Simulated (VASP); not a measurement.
# IrSe2 (P1) in VASP: single point with BLYP

Aim: the single point of IrSe2 with BLYP.

Everything below comes from runs of VASP 6.6.1. Logs are shortened: lines on timing, memory, paths and dates and some standing lists are left out, and cuts for length are marked.

### 1 The cell of the first run

The typed cell holds 12 atoms: a = 6.933 Å, b = 6.932 Å, c = 6.928 Å, α = 89.95°, β = 90.04°, γ = 90.05°.

### 2 Single point, BLYP

Input file POSCAR:

```
IrSe2
1.0
    6.9332120000     -0.0030720000     -0.0021580000
   -0.0030720000      6.9318650000      0.0030420000
   -0.0021580000      0.0030420000      6.9277050000
Ir Se
4 8
Direct
    0.9966850000      0.9934130000      0.9971940000
    0.5163850000      0.0063030000      0.4938860000
    0.5080750000      0.4945230000      0.9972450000
    0.9973820000      0.4906270000      0.4914910000
    0.6182300000      0.6193280000      0.6181010000
    0.8729500000      0.3680500000      0.1244840000
    0.1165490000      0.8811750000      0.3700980000
    0.3734430000      0.1299140000      0.8881650000
    0.3747630000      0.3652800000      0.3837380000
    0.1312740000      0.6299120000      0.8728770000
    0.8773700000      0.1231970000      0.6258230000
    0.6297470000      0.8781550000      0.1066170000
```

Input file INCAR.step1:

```
SYSTEM = IrSe2
AGGAC = 1.0
AGGAX = 1.0
ALDAC = 0.0
ALDAX = 1.0
ALGO = Normal
EDIFF = 1E-6
ENCUT = 400
GGA = B5
GGA_COMPAT = .FALSE.
ISIF = 2
ISMEAR = -1
LASPH = .TRUE.
LCHARG = .TRUE.
LMAXMIX = 4
LORBIT = 11
LREAL = .FALSE.
LWAVE = .FALSE.
NBANDS = 54
NEDOS = 2001
NELM = 120
PREC = Accurate
SIGMA = 0.1221
```

Input file KPOINTS.step1:

```
Automatic mesh
0
Gamma
  3 3 3
  0.5 0.5 0.5
```

Input file INCAR.step2:

```
SYSTEM = IrSe2
AGGAC = 1.0
AGGAX = 1.0
ALDAC = 0.0
ALDAX = 1.0
ALGO = Normal
EDIFF = 1E-6
ENCUT = 400
GGA = B5
GGA_COMPAT = .FALSE.
ICHARG = 11
ISIF = 2
ISMEAR = -5
LASPH = .TRUE.
LCHARG = .FALSE.
LMAXMIX = 4
LORBIT = 11
LREAL = .FALSE.
LWAVE = .FALSE.
NBANDS = 54
NEDOS = 2001
NELM = 120
PREC = Accurate
SIGMA = 0.1221
```

Input file KPOINTS.step2:

```
k-points
0
G
  5 5 5
  0 0 0
```

Potentials or basis: VASP PAW PBE potentials, release 64 (Ir, Se).

Run with:

```console
cat potpaw_PBE.64/Ir/POTCAR potpaw_PBE.64/Se/POTCAR > POTCAR
cp INCAR.step1 INCAR
cp KPOINTS.step1 KPOINTS
mpirun -np 1 vasp_std > vasp.out
cp INCAR.step2 INCAR
cp KPOINTS.step2 KPOINTS
mpirun -np 1 vasp_std > vasp.out
```

OUTCAR:

```text
SYSTEM = IrSe2
   EDIFF = 1E-6
   ENCUT = 400
   GGA = B5
   ICHARG = 11
   ISIF = 2
   ISMEAR = -5
   LASPH = .TRUE.
   LORBIT = 11
   LREAL = .FALSE.
   NELM = 120
   PREC = Accurate

 ion  position               nearest neighbor table
   1  0.997  0.993  0.997-  12 2.77   7 2.82  10 2.82  11 2.85   6 2.88   8 2.88
   2  0.516  0.006  0.494-   9 2.78  11 2.78   5 2.90  12 2.93   7 3.03   8 3.03
   3  0.508  0.495  0.997-   8 2.80   6 2.82   5 2.87  12 2.89  10 2.91   9 2.97
   4  0.997  0.491  0.491-   6 2.82  11 2.84   9 2.86   5 2.91   7 2.95  10 2.96
   5  0.618  0.619  0.618-   3 2.87   2 2.90   4 2.91
   6  0.873  0.368  0.124-   4 2.82   3 2.82   1 2.88
   7  0.117  0.881  0.370-   1 2.82   4 2.95   2 3.03
   8  0.373  0.130  0.888-   3 2.80   1 2.88   2 3.03
   9  0.375  0.365  0.384-   2 2.78   4 2.86   3 2.97
  10  0.131  0.630  0.873-   1 2.82   3 2.91   4 2.96
  11  0.877  0.123  0.626-   2 2.78   4 2.84   1 2.85
  12  0.630  0.878  0.107-   1 2.77   3 2.89   2 2.93

  LATTYP: Found a triclinic cell.
 ALAT       =     6.9277060040
 B/A-ratio  =     1.4152163719
 C/A-ratio  =     1.7324915565
 COS(alpha) =     0.0000716846
 COS(beta)  =     0.5773506733
 COS(gamma) =     0.7070462636

  Lattice vectors:

 A1 = (   0.0021580000,  -0.0030420000,  -6.9277050000)
 A2 = (   6.9353700000,  -0.0061140000,  -6.9298630000)
 A3 = (  -6.9279820000,  -6.9318350000,  -6.9285890000)

Analysis of symmetry for initial positions (statically):
=====================================================================
 Subroutine PRICEL returns:
 Original cell was already a primitive cell.

 Routine SETGRP: Setting up the symmetry group for a
 triclinic supercell.

 Subroutine GETGRP returns: Found  1 space group operations
 (whereof  1 operations were pure point group operations)
 out of a pool of  2 trial point group operations.

The static configuration has the point symmetry C_1 .

Analysis of symmetry for dynamics (positions and initial velocities):
=====================================================================
 Subroutine PRICEL returns:
 Original cell was already a primitive cell.

 Routine SETGRP: Setting up the symmetry group for a
 triclinic supercell.

 Subroutine GETGRP returns: Found  1 space group operations
 (whereof  1 operations were pure point group operations)
 out of a pool of  2 trial point group operations.

The dynamic configuration has the point symmetry C_1 .

 Subroutine INISYM returns: Found  1 space group operations
 (whereof  1 operations are pure point group operations),
 and found     1 'primitive' translations

----------------------------------------------------------------------------------------

                                     Primitive cell

  volume of cell :     332.9460

  direct lattice vectors                    reciprocal lattice vectors
     6.933212000 -0.003072000 -0.002158000     0.144233336  0.000063900  0.000044901
    -0.003072000  6.931865000  0.003042000     0.000063900  0.144261377 -0.000063326
    -0.002158000  0.003042000  6.927705000     0.000044901 -0.000063326  0.144347990

  length of vectors
     6.933213016  6.931866348  6.927706004     0.144233357  0.144261405  0.144348011

  position of ions in fractional coordinates (direct lattice)
     0.996685000  0.993413000  0.997194000
     0.516385000  0.006303000  0.493886000
     0.508075000  0.494523000  0.997245000
     0.997382000  0.490627000  0.491491000
     0.618230000  0.619328000  0.618101000
     0.872950000  0.368050000  0.124484000
     0.116549000  0.881175000  0.370098000
     0.373443000  0.129914000  0.888165000
     0.374763000  0.365280000  0.383738000
     0.131274000  0.629912000  0.872877000
     0.877370000  0.123197000  0.625823000
     0.629747000  0.878155000  0.106617000

  ion indices of the primitive-cell ions
   primitive index   ion index
                 1           1
                 2           2
                 3           3
                 4           4
                 5           5
                 6           6
[... 21 lines left out ...]

  Length of vectors
     0.028846671  0.028852281  0.028869602

  Shift w.r.t. Gamma in fractional coordinates (k-lattice)
     0.000000000  0.000000000  0.000000000

 TETIRR: Found    372 inequivalent tetrahedra from      750

 Subroutine IBZKPT returns following result:
 ===========================================

 Found     63 irreducible k-points:

 Following reciprocal coordinates:
            Coordinates               Weight
  0.000000  0.000000  0.000000      1.000000
  0.200000  0.000000  0.000000      2.000000
  0.400000  0.000000  0.000000      2.000000
 -0.000000  0.200000  0.000000      2.000000
  0.200000  0.200000  0.000000      2.000000
  0.400000  0.200000  0.000000      2.000000
[... 16 lines left out ...]
 -0.200000  0.200000  0.200000      2.000000
  0.000000  0.400000  0.200000      2.000000
 [... further k-points ...]
   k-points           NKPTS =     63   k-points in BZ     NKDIM =     63   number of bands    NBANDS=     54
   number of dos      NEDOS =   2001   number of ions     NIONS =     12
   total plane-waves  NPLWV = 110592
   dimension x,y,z NGX =    48 NGY =   48 NGZ =   48
   dimension x,y,z NGXF=    96 NGYF=   96 NGZF=   96
   ions per type =               4   8
   NGX,Y,Z   is equivalent  to a cutoff of  11.51, 11.51, 11.52 a.u.
   NGXF,Y,Z  is equivalent  to a cutoff of  23.02, 23.02, 23.04 a.u.
 SYSTEM =  IrSe2
   PREC   = accura    normal or accurate (medium, high low for compatibility)
   ISTART =      0    job   : 0-new  1-cont  2-samecut
   ICHARG =     11    charge: 1-file 2-atom 10-const
   ISPIN  =      1    spin polarized calculation?
   LNONCOLLINEAR =      F non collinear calculations
   LSORBIT =      F    spin-orbit coupling
   LASPH  =      T    aspherical Exc in radial PAW
   ENCUT  =  400.0 eV  29.40 Ry    5.42 a.u.  11.31 11.30 11.30*2*pi/ulx,y,z
   NELM   =    120;   NELMIN=  2; NELMDL=  0     # of ELM steps
   EDIFF  = 0.1E-05   stopping-criterion for ELM
   LREAL  =      F    real-space projection
   EDIFFG = 0.1E-04   stopping-criterion for IOM
   NSW    =      0    number of steps for IOM
   IBRION =     -1    ionic relax: 0-MD 1-quasi-New 2-CG
   NFREE  =      0    steps in history (QN), initial steepest desc. (CG)
   ISIF   =      2    stress and relaxation
   ISYM   =      2    0-nonsym 1-usesym 2-fastsym
   POTIM  = 0.5000    time-step for ionic-motion
   TEBEG  =    0.0;   TEEND  =   0.0 temperature during run
   PSTRESS=    0.0 pullay stress
   NELECT =      84.0000    total number of electrons
   NUPDOWN=      -1.0000    fix difference up-down
   EMIN   =  10.00;   EMAX   =-10.00  energy-range for DOS
   EFERMI =   0.00;   METHOD = LEGACY
   ISMEAR =    -5;   SIGMA  =   0.12  broadening in eV -4-tet -1-fermi 0-gaus
   EFERMI_NEDOS =   21; number of points for ismear=-14 and -15
   IALGO  =     38    algorithm
   IMIX   =      4    mixing-type and parameters
     AMIX     =   0.40;   BMIX     =  1.00
     AMIX_MAG =   1.60;   BMIX_MAG =  1.00
  volume/ion in A,a.u.               =      27.75       187.24
  Fermi-wavevector in a.u.,A,eV,Ry     =   1.034451  1.954829 14.559449  1.070089
  Thomas-Fermi vector in A             =   2.168747
   LORBIT       =     11    0 simple, 1 ext, 2 COOP (PROOUT), +10 PAW based schemes
   GGA     = B5    functional components
   LHFCALC =     F    Hartree Fock is set to
   AEXX    =    0.0000 exact exchange contribution
   IVDW    =     0    specifies the selected vdW correction
   LEPSILON=     F    determine dielectric tensor
   LRPA    =     F    only Hartree local field effects (RPA)
 non-spin polarized calculation
 Fermi weights with tetrahedron method with Bloechl corrections
  energy-cutoff  :      400.00
  volume of cell :      332.95
 maximum number of plane-waves:      6071
 NGX is ok and might be reduce to    48

 number of electron      84.0000002 magnetization

 Free energy of the ion-electron system (eV)
  ---------------------------------------------------
  ext. energy  EPLUGINS =         0.00000000
  ---------------------------------------------------
  free energy    TOTEN  =       -50.07537571 eV

  energy without entropy =      -50.07537571  energy(sigma->0) =      -50.07537571

 E-fermi :   2.8660     XC(G=0):  -8.7269

 val. band max:        2.8937345476   @ k =  -0.2000   0.4000   0.2000
 cond. band min:       2.8221370990   @ k =   0.2000   0.0000   0.2000
 fundamental gap:     -0.0715974486
 Fermi energy:         2.8660343909

 k-point     1 :       0.0000    0.0000    0.0000
  band No.  band energies     occupation
      1     -10.7626      2.00000
      2     -10.1656      2.00000
      3     -10.1368      2.00000
      4      -9.9528      2.00000
      5      -9.4663      2.00000
      6      -9.4500      2.00000
[... 1357 lines left out ...]
     53       5.6125      0.00000
     54       6.2337      0.00000

 [... further k-points ...]
[... 5 lines left out ...]
  --------------------------------------------------------------------------------------
  -------------------------------------------------------------------------------------
  Total      -30.6990990    -31.0241747    -29.1468449      0.4311953      0.1126648     -0.7063679
  in kB     -147.7278785   -149.2921831   -140.2582386      2.0749655      0.5421570     -3.3991303
  external PRESSURE =    -145.7594334 kB  Pullay stress =       0.0000000 kB

 VOLUME and BASIS-vectors are now :
 -----------------------------------------------------------------------------
  energy-cutoff  :      400.00
  volume of cell :      332.95
      direct lattice vectors                 reciprocal lattice vectors
     6.933212000 -0.003072000 -0.002158000     0.144233336  0.000063900  0.000044901
    -0.003072000  6.931865000  0.003042000     0.000063900  0.144261377 -0.000063326
    -0.002158000  0.003042000  6.927705000     0.000044901 -0.000063326  0.144347990

 POSITION                                       TOTAL-FORCE (eV/Angst)
 -----------------------------------------------------------------------------------
      6.90502      6.88618      6.90914        -0.014902      0.015468      0.281847
      3.57912      0.04361      3.42040        -0.177204      0.004848      0.129363
      3.51892      3.42944      6.90903        -0.080843     -0.016672     -0.042866
      6.91249      3.39939      3.40424        -0.098968     -0.103317      0.062975
      4.28308      4.29308      4.28257         0.132688     -0.080662     -0.042593
      6.05095      2.54897      0.86162         0.036588      0.320037     -0.058056
      0.80455      6.10895      2.56636        -0.099610     -0.132683     -0.104029
      2.58684      0.90210      6.15253         0.277425      0.045738     -0.054866
      2.59636      2.53209      2.65873         0.248121      0.101779      0.011257
      0.90633      4.36872      6.04867        -0.181899     -0.075974      0.066281
      6.08126      0.85319      4.33400        -0.081231     -0.152055     -0.402442
      4.36324      6.08564      0.73992         0.039837      0.073493      0.153129
 -----------------------------------------------------------------------------------
    total drift:                               -0.004864      0.000289      0.003316

  FREE ENERGIE OF THE ION-ELECTRON SYSTEM (eV)
  ---------------------------------------------------
  free  energy   TOTEN  =       -50.0753757134 eV

  energy  without entropy=      -50.0753757134  energy(sigma->0) =      -50.07537571

 total charge

# of ion       s       p       d       tot
------------------------------------------
    1        0.470   0.275   6.941   7.687
    2        0.452   0.235   6.963   7.650
    3        0.460   0.251   6.947   7.658
    4        0.455   0.243   6.938   7.636
    5        1.509   2.063   0.027   3.599
    6        1.505   2.067   0.029   3.602
    7        1.509   2.062   0.024   3.596
    8        1.509   2.075   0.027   3.612
    9        1.508   2.066   0.030   3.604
   10        1.505   2.074   0.025   3.604
   11        1.505   2.063   0.033   3.600
   12        1.511   2.064   0.030   3.605
--------------------------------------------------
tot         13.899  17.539  28.014  59.452
```

It took 14 min on 1 thread of Intel Xeon 8259CL, shared host; peak memory 0.69 GiB.

Results:

* Valence electrons inside the program's atomic spheres: Ir 7.69, 7.65, 7.66, 7.64; Se 3.60, 3.61 (each value once)

Levels at points of the mesh, in eV from the Fermi level:
```csv
k point,band 40,band 41,band 42,band 43,band 44,band 45
"(0.00, 0.00, 0.00)",-1.02,-0.35,-0.22,-0.21,-0.19,0.31
```

Caveat: the PAW data sets were made with another functional, which shifts forces and pressure a little; spin-orbit coupling is left out, which moves the levels of the heavy elements.
